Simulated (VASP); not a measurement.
```
Mo
1.0
   -1.57639     1.57639     1.57639
    1.57639    -1.57639     1.57639
    1.57639     1.57639    -1.57639
Mo
1
Cartesian
  0.00000   0.00000   0.00000
```

Method: r2SCAN meta-GGA, VASP's PBE PAW potentials (set 64) (plane waves; VASP). Numerical set-up: 480 eV cut-off, 20×20×20 Γ-centred mesh, first-order Methfessel-Paxton smearing of 0.10 eV, potentials Mo_sv.

Stress in GPa, positive for a compressed cell; the cube axes lie along x, y and z, and the ions stay on their sites.

```json
[
 {"strain": "none", "σxx": "0.59", "σyy": "0.59", "σzz": "0.59"},
 {"strain": "εxx = +0.5 %, εyy = +0.5 %", "σxx": "-2.70", "σyy": "-2.70", "σzz": "-1.00"},
 {"strain": "εxx = -0.5 %, εyy = -0.5 %", "σxx": "4.02", "σyy": "4.02", "σzz": "2.30"},
 {"strain": "εxx = +1.0 %, εyy = +1.0 %", "σxx": "-5.83", "σyy": "-5.83", "σzz": "-2.49"},
 {"strain": "εxx = -1.0 %, εyy = -1.0 %", "σxx": "7.59", "σyy": "7.59", "σzz": "4.12"},
 {"strain": "εxx = +1.5 %, εyy = +1.5 %", "σxx": "-8.78", "σyy": "-8.78", "σzz": "-3.93"},
 {"strain": "εxx = -1.5 %, εyy = -1.5 %", "σxx": "11.29", "σyy": "11.29", "σzz": "6.04"},
 {"strain": "εxx = +2.0 %, εyy = +2.0 %", "σxx": "-11.54", "σyy": "-11.54", "σzz": "-5.33"},
 {"strain": "εxx = -2.0 %, εyy = -2.0 %", "σxx": "15.19", "σyy": "15.19", "σzz": "8.05"}
]
```

Task: Fit C11 and C12 to these rows, and predict the stress for εxx = +3.0 %, εyy = +3.0 %.

Result: Least squares on Δσ_i = −C11 ε_i − C12 (ε_j + ε_k) over all components shown gives C11 = 502 GPa and C12 = 167 GPa, and so σxx, σyy, σzz = -19.48, -19.48, -9.40 GPa. The run gave -16.64, -16.64, -7.93 GPa; the difference holds the non-linear terms and numerical noise.

Left out are shears, moved atoms, failed runs and, from the fit, strains over 2.5 %.

The compound is Mo in the bcc structure.
